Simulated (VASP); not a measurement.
Computed with PBE GGA, VASP's PBE PAW potentials (set 64) (plane waves; VASP).

VASP input:

**KPOINTS**
```
Automatic
0
gamma
 1 1 1
0 0 0
```

### POSCAR
```
Zn35O36
1.0
  4.9323206973  -8.5430314063   0.0000000000
  4.9323206973   8.5430314063   0.0000000000
  0.0000000000   0.0000000000  10.5847754337
Zn O
35 36
Direct
  0.2222220000   0.1111110000   0.2500000000
  0.1111110000   0.2222220000   0.0000000000
  0.2222220000   0.1111110000   0.7500000000
  0.1111110000   0.2222220000   0.5000000000
  0.2222220000   0.4444440000   0.2500000000
  0.1111110000   0.5555560000   0.0000000000
  0.2222220000   0.4444440000   0.7500000000
  0.1111110000   0.5555560000   0.5000000000
  0.2222220000   0.7777780000   0.2500000000
  0.1111110000   0.8888890000   0.0000000000
  0.2222220000   0.7777780000   0.7500000000
  0.1111110000   0.8888890000   0.5000000000
  0.5555560000   0.1111110000   0.2500000000
  0.4444440000   0.2222220000   0.0000000000
  0.5555560000   0.1111110000   0.7500000000
  0.4444440000   0.2222220000   0.5000000000
  0.5555560000   0.4444440000   0.2500000000
  0.4444440000   0.5555560000   0.0000000000
  0.5555560000   0.4444440000   0.7500000000
  0.5555560000   0.7777780000   0.2500000000
  0.4444440000   0.8888890000   0.0000000000
  0.5555560000   0.7777780000   0.7500000000
  0.4444440000   0.8888890000   0.5000000000
  0.8888890000   0.1111110000   0.2500000000
  0.7777780000   0.2222220000   0.0000000000
  0.8888890000   0.1111110000   0.7500000000
  0.7777780000   0.2222220000   0.5000000000
  0.8888890000   0.4444440000   0.2500000000
  0.7777780000   0.5555560000   0.0000000000
  0.8888890000   0.4444440000   0.7500000000
  0.7777780000   0.5555560000   0.5000000000
  0.8888890000   0.7777780000   0.2500000000
  0.7777780000   0.8888890000   0.0000000000
  0.8888890000   0.7777780000   0.7500000000
  0.7777780000   0.8888890000   0.5000000000
  0.2222220000   0.1111110000   0.4410000000
  0.1111110000   0.2222220000   0.1910000000
  0.2222220000   0.1111110000   0.9410000000
  0.1111110000   0.2222220000   0.6910000000
  0.2230370000   0.4445880000   0.4365480000
  0.1111110000   0.5555560000   0.1910000000
  0.2222220000   0.4444440000   0.9410000000
  0.1111110000   0.5555560000   0.6910000000
  0.2222220000   0.7777780000   0.4410000000
  0.1111110000   0.8888890000   0.1910000000
  0.2222220000   0.7777780000   0.9410000000
  0.1111110000   0.8888890000   0.6910000000
  0.5555560000   0.1111110000   0.4410000000
  0.4444440000   0.2222220000   0.1910000000
  0.5555560000   0.1111110000   0.9410000000
  0.4444440000   0.2222220000   0.6910000000
  0.5520270000   0.4441260000   0.4382520000
  0.4444440000   0.5555560000   0.1910000000
  0.5555560000   0.4444440000   0.9410000000
  0.4435870000   0.5494460000   0.6902590000
  0.5516210000   0.7788250000   0.4364690000
  0.4444440000   0.8888890000   0.1910000000
  0.5555560000   0.7777780000   0.9410000000
  0.4444440000   0.8888890000   0.6910000000
  0.8888890000   0.1111110000   0.4410000000
  0.7777780000   0.2222220000   0.1910000000
  0.8888890000   0.1111110000   0.9410000000
  0.7777780000   0.2222220000   0.6910000000
  0.8888890000   0.4444440000   0.4410000000
  0.7777780000   0.5555560000   0.1910000000
  0.8888890000   0.4444440000   0.9410000000
  0.7777780000   0.5555560000   0.6910000000
  0.8888890000   0.7777780000   0.4410000000
  0.7777780000   0.8888890000   0.1910000000
  0.8888890000   0.7777780000   0.9410000000
  0.7777780000   0.8888890000   0.6910000000
```

**INCAR**
```
# general
SYSTEM =Zn35O36
PREC   =Normal
ENCUT  =400
LREAL  =Auto
LASPH  =.TRUE.
ISYM   =0

# electronic loop
EDIFF  =1E-5
NELM   =100
NELMIN =4
ALGO   =Fast
LMAXMIX=4

# smearing
ISMEAR =0
SIGMA  =0.05

# functional
GGA    =PE

# ions
IBRION =2
NSW    =60
ISIF   =2
EDIFFG =-0.03

# output
LWAVE  =.TRUE.
LCHARG =.FALSE.
```

POTCAR, in this order: Zn O (PBE.64 set). Program: vasp_gam.

The run wrote:

### OSZICAR
```
...
   8 F= -.31387282E+03 E0= -.31384177E+03  d E =-.144981E-01
       N       E                     dE             d eps       ncg     rms          rms(c)
DAV:   1    -0.313872808434E+03    0.14081E-04   -0.16385E-02   832   0.221E-01    0.179E-02
RMM:   2    -0.313872842886E+03   -0.34452E-04   -0.35043E-04   749   0.349E-02    0.220E-02
RMM:   3    -0.313872843882E+03   -0.99547E-06   -0.48425E-05   516   0.131E-02    0.136E-02
RMM:   4    -0.313872843029E+03    0.85270E-06   -0.53075E-06   443   0.514E-03
   9 F= -.31387284E+03 E0= -.31384182E+03  d E =-.145174E-01
       N       E                     dE             d eps       ncg     rms          rms(c)
DAV:   1    -0.313870789599E+03    0.20543E-02   -0.46836E+00   792   0.412E+00    0.368E-01
RMM:   2    -0.313878801982E+03   -0.80124E-02   -0.87633E-02   764   0.611E-01    0.250E-01
RMM:   3    -0.313879421793E+03   -0.61981E-03   -0.11028E-02   764   0.222E-01    0.168E-01
RMM:   4    -0.313879585093E+03   -0.16330E-03   -0.16270E-03   776   0.830E-02    0.206E-01
RMM:   5    -0.313879266894E+03    0.31820E-03   -0.44862E-04   767   0.447E-02    0.890E-02
RMM:   6    -0.313879206932E+03    0.59962E-04   -0.20543E-04   755   0.258E-02    0.418E-02
RMM:   7    -0.313879212236E+03   -0.53047E-05   -0.74746E-05   664   0.162E-02
  10 F= -.31387921E+03 E0= -.31384840E+03  d E =-.636921E-02
       N       E                     dE             d eps       ncg     rms          rms(c)
DAV:   1    -0.313877676225E+03    0.15307E-02   -0.95477E-01   792   0.186E+00    0.179E-01
RMM:   2    -0.313879334012E+03   -0.16578E-02   -0.18213E-02   764   0.278E-01    0.121E-01
RMM:   3    -0.313879495138E+03   -0.16113E-03   -0.23432E-03   764   0.102E-01    0.926E-02
RMM:   4    -0.313879502509E+03   -0.73710E-05   -0.35254E-04   772   0.396E-02    0.909E-02
RMM:   5    -0.313879446281E+03    0.56228E-04   -0.98736E-05   683   0.205E-02    0.386E-02
RMM:   6    -0.313879435216E+03    0.11065E-04   -0.39934E-05   536   0.116E-02    0.189E-02
RMM:   7    -0.313879437061E+03   -0.18452E-05   -0.13575E-05   466   0.726E-03
  11 F= -.31387944E+03 E0= -.31384870E+03  d E =-.659403E-02
       N       E                     dE             d eps       ncg     rms          rms(c)
DAV:   1    -0.313879380899E+03    0.54317E-04   -0.96266E-02   840   0.590E-01    0.487E-02
RMM:   2    -0.313879542967E+03   -0.16207E-03   -0.17759E-03   764   0.873E-02    0.345E-02
RMM:   3    -0.313879553209E+03   -0.10242E-04   -0.22152E-04   727   0.317E-02    0.231E-02
RMM:   4    -0.313879555887E+03   -0.26776E-05   -0.32264E-05   497   0.117E-02
  12 F= -.31387956E+03 E0= -.31384871E+03  d E =-.671286E-02
       N       E                     dE             d eps       ncg     rms          rms(c)
DAV:   1    -0.313878027009E+03    0.15262E-02   -0.25680E+00   776   0.302E+00    0.257E-01
RMM:   2    -0.313881933870E+03   -0.39069E-02   -0.41557E-02   764   0.418E-01    0.192E-01
RMM:   3    -0.313882375047E+03   -0.44118E-03   -0.55498E-03   765   0.155E-01    0.184E-01
RMM:   4    -0.313882190318E+03    0.18473E-03   -0.73983E-04   772   0.602E-02    0.983E-02
RMM:   5    -0.313882141639E+03    0.48679E-04   -0.20343E-04   745   0.275E-02    0.576E-02
RMM:   6    -0.313882116647E+03    0.24991E-04   -0.99706E-05   686   0.179E-02    0.270E-02
RMM:   7    -0.313882121333E+03   -0.46856E-05   -0.24670E-05   489   0.977E-03
  13 F= -.31388212E+03 E0= -.31385154E+03  d E =-.256545E-02
       N       E                     dE             d eps       ncg     rms          rms(c)
DAV:   1    -0.313881717487E+03    0.39916E-03   -0.33054E-01   792   0.108E+00    0.995E-02
RMM:   2    -0.313882218896E+03   -0.50141E-03   -0.54065E-03   764   0.151E-01    0.682E-02
RMM:   3    -0.313882283879E+03   -0.64983E-04   -0.72034E-04   764   0.560E-02    0.659E-02
RMM:   4    -0.313882264229E+03    0.19650E-04   -0.10628E-04   706   0.225E-02    0.377E-02
RMM:   5    -0.313882256553E+03    0.76760E-05   -0.24875E-05   475   0.103E-02
  14 F= -.31388226E+03 E0= -.31385170E+03  d E =-.270067E-02
       N       E                     dE             d eps       ncg     rms          rms(c)
DAV:   1    -0.313880576594E+03    0.16876E-02   -0.15651E+00   784   0.220E+00    0.211E-01
RMM:   2    -0.313883328749E+03   -0.27522E-02   -0.29225E-02   764   0.320E-01    0.157E-01
RMM:   3    -0.313883650571E+03   -0.32182E-03   -0.39583E-03   765   0.116E-01    0.158E-01
RMM:   4    -0.313883515716E+03    0.13486E-03   -0.51749E-04   770   0.460E-02    0.752E-02
RMM:   5    -0.313883490517E+03    0.25199E-04   -0.15755E-04   694   0.226E-02    0.496E-02
RMM:   6    -0.313883475190E+03    0.15327E-04   -0.69084E-05   586   0.142E-02    0.370E-02
RMM:   7    -0.313883470335E+03    0.48550E-05   -0.19598E-05   480   0.817E-03
  15 F= -.31388347E+03 E0= -.31385289E+03  d E =-.121378E-02
       N       E                     dE             d eps       ncg     rms          rms(c)
DAV:   1    -0.313883046604E+03    0.42859E-03   -0.23676E-01   832   0.856E-01    0.878E-02
RMM:   2    -0.313883465968E+03   -0.41936E-03   -0.44782E-03   764   0.125E-01    0.624E-02
RMM:   3    -0.313883521035E+03   -0.55067E-04   -0.60576E-04   756   0.458E-02    0.658E-02
RMM:   4    -0.313883497574E+03    0.23462E-04   -0.84999E-05   622   0.187E-02    0.287E-02
RMM:   5    -0.313883494637E+03    0.29368E-05   -0.24662E-05   481   0.947E-03
  16 F= -.31388349E+03 E0= -.31385283E+03  d E =-.123808E-02
       N       E                     dE             d eps       ncg     rms          rms(c)
DAV:   1    -0.313882177961E+03    0.13196E-02   -0.13826E+00   776   0.195E+00    0.184E-01
RMM:   2    -0.313884302020E+03   -0.21241E-02   -0.22643E-02   764   0.254E-01    0.120E-01
RMM:   3    -0.313884648057E+03   -0.34604E-03   -0.33800E-03   767   0.934E-02    0.141E-01
RMM:   4    -0.313884511643E+03    0.13641E-03   -0.33060E-04   765   0.369E-02    0.574E-02
RMM:   5    -0.313884498501E+03    0.13142E-04   -0.10838E-04   612   0.179E-02    0.378E-02
RMM:   6    -0.313884486130E+03    0.12371E-04   -0.59614E-05   560   0.126E-02    0.190E-02
RMM:   7    -0.313884486509E+03   -0.37860E-06   -0.94949E-06   461   0.618E-03
  17 F= -.31388449E+03 E0= -.31385389E+03  d E =-.991872E-03
       N       E                     dE             d eps       ncg     rms          rms(c)
DAV:   1    -0.313880975939E+03    0.35102E-02   -0.23131E+00   776   0.252E+00    0.240E-01
RMM:   2    -0.313884559456E+03   -0.35835E-02   -0.38256E-02   764   0.330E-01    0.148E-01
RMM:   3    -0.313885170012E+03   -0.61056E-03   -0.56827E-03   767   0.121E-01    0.183E-01
RMM:   4    -0.313884942390E+03    0.22762E-03   -0.55672E-04   773   0.478E-02    0.746E-02
RMM:   5    -0.313884919685E+03    0.22706E-04   -0.17793E-04   682   0.228E-02    0.496E-02
RMM:   6    -0.313884901354E+03    0.18330E-04   -0.97547E-05   612   0.159E-02    0.327E-02
RMM:   7    -0.313884897988E+03    0.33664E-05   -0.17552E-05   475   0.820E-03
  18 F= -.31388490E+03 E0= -.31385433E+03  d E =-.140335E-02
       N       E                     dE             d eps       ncg     rms          rms(c)
DAV:   1    -0.313881837415E+03    0.30639E-02   -0.20439E+00   776   0.248E+00    0.242E-01
RMM:   2    -0.313885539166E+03   -0.37018E-02   -0.39736E-02   764   0.366E-01    0.141E-01
RMM:   3    -0.313886086642E+03   -0.54748E-03   -0.55917E-03   766   0.135E-01    0.160E-01
RMM:   4    -0.313885939028E+03    0.14761E-03   -0.70576E-04   793   0.525E-02    0.818E-02
RMM:   5    -0.313885898689E+03    0.40339E-04   -0.17183E-04   705   0.246E-02    0.432E-02
RMM:   6    -0.313885881769E+03    0.16920E-04   -0.72626E-05   601   0.150E-02    0.259E-02
RMM:   7    -0.313885884080E+03   -0.23108E-05   -0.18312E-05   480   0.813E-03
  19 F= -.31388588E+03 E0= -.31385562E+03  d E =-.986092E-03
```

**OUTCAR**
```
------------------------ aborting loop because EDIFF is reached ----------------------------------------
  FORCE on cell =-STRESS in cart. coord.  units (eV):
  Direction    XX          YY          ZZ          XY          YZ          ZX
  --------------------------------------------------------------------------------------
  Total      -22.9435947    -22.4502307    -25.4902431     -0.0080488     -0.0097478     -0.0023198
  in kB      -41.2094759    -40.3233343    -45.7835650     -0.0144566     -0.0175082     -0.0041667
  external PRESSURE =     -42.4387917 kB  Pullay stress =       0.0000000 kB
  volume of cell :      892.02
      direct lattice vectors                 reciprocal lattice vectors
     4.932320697 -8.543031406  0.000000000     0.101372159 -0.058527234  0.000000000
     4.932320697  8.543031406  0.000000000     0.101372159  0.058527234  0.000000000
     0.000000000  0.000000000 10.584775434     0.000000000  0.000000000  0.094475316
  FREE ENERGIE OF THE ION-ELECTRON SYSTEM (eV)
  ---------------------------------------------------
  free  energy   TOTEN  =      -313.8858840797 eV

  energy  without entropy=     -313.8253621917  energy(sigma->0) =     -313.85562314

 reached required accuracy - stopping structural energy minimisation
```
(Selected blocks of OUTCAR.)

### CONTCAR
```
Zn35O36
   1.00000000000000
     4.9323206972999998   -8.5430314063000008    0.0000000000000000
     4.9323206972999998    8.5430314063000008    0.0000000000000000
     0.0000000000000000    0.0000000000000000   10.5847754337000008
  Zn              O
    35    36
Direct
     0.2224664043474973    0.1117763609286437    0.2510422659173503
     0.1109679298241017    0.2222535040195673    0.0007563165841675
     0.2223882432580314    0.1115990268486111    0.7507356130780816
     0.1139918087874990    0.2258837967418460    0.5000261716649397
     0.2256257048563289    0.4461010860880176    0.2517722411329060
     0.1109732317086849    0.5551214018854266    0.0007183506112607
     0.2239712290211132    0.4452254605060813    0.7474877399252481
     0.1141088156795378    0.5548587923578894    0.5000483950685303
     0.2224588666686611    0.7773900478450376    0.2509778437417415
     0.1110652483386936    0.8887570314201076    0.0016061612770853
     0.2224590444025708    0.7773458405058046    0.7507221876853601
     0.1110440327832353    0.8888524555020308    0.5014698179202381
     0.5543840572185066    0.1105780171093678    0.2520976466039114
     0.4445493166178923    0.2223003476922879    0.0008108478156563
     0.5558270669520293    0.1112232622609192    0.7504701546657478
     0.4449126924356445    0.2259557867034971    0.5000584705061274
     0.5536717334753175    0.4461692439500048    0.2518006681845231
     0.4442904221786185    0.5554921886975472    0.9916160504303565
     0.5545635563398080    0.4452374707183535    0.7476165936370175
     0.5536310916050730    0.7741631369534666    0.2517021121530092
     0.4446777307668209    0.8889380303698564    0.0006822904564909
     0.5545393248865200    0.7757346941146211    0.7474082893694363
     0.4450172552345409    0.8856288126677497    0.5000161129393792
     0.8892575333715107    0.1105428698349262    0.2520903708937014
     0.7776684510107431    0.2221165777931291    0.0019780682300503
     0.8885779796713290    0.1112365430003714    0.7504482181997296
     0.7776585360759856    0.2222048825601391    0.4981705424861188
     0.8893259390818113    0.4455338943007136    0.2521274735968553
     0.7774648338817242    0.5551691387135205    0.0007650659060450
     0.8885680567469594    0.4439224507820246    0.7504226445416924
     0.7738636533556984    0.5549996595103578    0.5000381788009359
     0.8882023622867635    0.7774905149093329    0.2510216989168974
     0.7774875002536478    0.8888881677610949    0.0007268028553121
     0.8882255856238704    0.7774405318841180    0.7507459425773070
     0.7739122980831532    0.8857076884905977    0.5000157015986473
     0.2217543385436121    0.1104465244122159    0.4413826107770724
     0.1106901480593619    0.2210714983567074    0.1895734412265004
     0.2218891485549713    0.1104899622943059    0.9402203933978625
     0.1103095647748129    0.2211991378237144    0.6901810697232403
     0.2005838222201121    0.4335916529468832    0.4328599254614314
     0.1107756086302323    0.5563297296736180    0.1895474432440593
     0.2183159880233631    0.4423300796027754    0.9408433192890954
     0.1103448886690438    0.5556331902668739    0.6902374796777002
     0.2218077683807903    0.7780072283330791    0.4413578929048190
     0.1110565622955193    0.8888982537585776    0.1915150403759841
     0.2219526206227424    0.7778307492292894    0.9402400650013349
     0.1110235267773328    0.8887473840490232    0.6911382193144068
     0.5540364370362372    0.1103179977960158    0.4415896932449738
     0.4434592935114808    0.2211336459567169    0.1896036080218199
     0.5560159300186530    0.1113299835204120    0.9400847605548375
     0.4440405969182391    0.2212565600539845    0.6902151559078412
     0.5662511432506612    0.4336228093508001    0.4328329181066296
     0.4442962647280311    0.5554874513574023    0.1841183532758669
     0.5572959507725570    0.4424756717429718    0.9409700405319751
     0.4443696503534761    0.5553967394263921    0.7157060976766254
     0.5663007783415590    0.7992322421943043    0.4328253333350055
     0.4435172895033558    0.8891156396381256    0.1894976431410199
     0.5574173953494140    0.7815016149257649    0.9408135669989213
     0.4441694468082565    0.8894606007883735    0.6902326383290831
     0.8894034581354001    0.1103644248544419    0.4415391288312665
     0.7776598951225772    0.2222644487898661    0.1920894265364343
     0.8885264526764739    0.1112714220417161    0.9400880732039291
     0.7776333696985397    0.2221252941317213    0.6891552059306659
     0.8894927829795125    0.4458515973423129    0.4416092207002293
     0.7787402078252262    0.5564364199660816    0.1895885981731057
     0.8885436458288319    0.4438179892795388    0.9400822734102835
     0.7785667397858893    0.5557385870234560    0.6902460173475917
     0.8894819431000712    0.7781062087319502    0.4413592138541222
     0.7787069056124495    0.8890933853109753    0.1895304051511510
     0.8892519318492964    0.7779044685439336    0.9402658767549258
     0.7785709684119901    0.8894876910586204    0.6901948006164127
```

At this cut-off the stress carries a Pulay error, which pulls relaxed volumes low. The supercell is sampled at Γ alone, which is coarse: total energies, pressure and levels can be off, energies of defects by several tenths of an eV.

The cell is a supercell with a defect, built from ZnO (wurtzite): vac_Zn. The run is not spin-polarised, so no state with unpaired spins was tried.
